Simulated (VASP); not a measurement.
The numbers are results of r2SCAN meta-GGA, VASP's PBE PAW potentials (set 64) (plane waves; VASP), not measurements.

Gaps are without spin-orbit coupling. MnAl2O4 was run ferromagnetic, though the real spinel orders antiferromagnetically at low temperature.

Task: Order these crystals by band gap, smallest first: BN, R3m (160); MgS, F-43m (216); MnAl2O4, Fd-3m (227); CdSe, P6_3mc (186).

Result: CdSe, P6_3mc (186) (1.10 eV), MnAl2O4, Fd-3m (227) (2.52 eV), MgS, F-43m (216) (4.15 eV), BN, R3m (160) (4.78 eV)
